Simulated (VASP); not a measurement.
Here is the system:

```xyz
8
Lattice="3.7074 2.1405 2.4695 -3.7074 2.1405 2.4695 0.0000 -4.2809 2.4695" Properties=species:S:1:pos:R:3 pbc="T T T"
Rb     0.0000     0.0000     0.0000
Cr     0.0000     0.0000     3.7043
F     -0.3413     1.4083     4.7286
F      0.3413    -1.4083     2.6801
F     -1.0490    -0.9997     4.7286
F      1.0490     0.9997     2.6801
F      1.3902    -0.4086     4.7286
F     -1.3902     0.4086     2.6801
```

All values below come from PBEsol GGA, VASP's PBE PAW potentials (set 64) (plane waves; VASP). Numerical set-up: 400 eV cut-off, 3×3×3 Γ-centred mesh, Fermi-Dirac smearing of 0.050 eV, potentials Rb_sv Cr_pv F.

At this cut-off the stress carries a Pulay error, which pulls relaxed volumes low. Energy and stress use the plane-wave basis of the starting cell. The run has a spin-polarised start. Other spin orders were not tried in this run.

Problem. The ions, cell shape and volume are relaxed. Give the cell that the relaxation ends in.

Solution. 
```xyz
8
Lattice="3.5520 2.0508 2.3581 -3.5520 2.0508 2.3581 0.0000 -4.1015 2.3581" Properties=species:S:1:pos:R:3 pbc="T T T"
Rb     0.0000     0.0000     0.0000
Cr     0.0000     0.0000     3.5372
F     -0.4451     1.3661     4.5680
F      0.4451    -1.3661     2.5063
F     -0.9605    -1.0685     4.5680
F      0.9605     1.0685     2.5063
F      1.4056    -0.2975     4.5680
F     -1.4056     0.2975     2.5063
```
Space group R-3 (148), at a tolerance of 0.03 Å. The cell ends with 1.00 μB, on the sites 0.00 1.00 0.00 0.00 0.00 0.00 0.00 0.00 μB.

Problem. How do energy and volume change from the first to the last step?

Solution. The energy (σ→0) changes by -54.2 meV/atom and the volume by -12.3 %, in 26 ionic steps.

The structure comes from a computed database's RbCrF6 entry; how it stands against other phases isn't given here. This run relaxes it. Symmetry was kept, so distortions that lower it aren't found. The k-mesh is coarse (spacing up to 0.45 per Å, 2π included), so the numbers may not be converged in it. The run is one of a series of settings (EDIFFG = -0.01, IBRION = 2, ISIF = 3, NSW = 50 against the base run), some of them coarse on purpose.
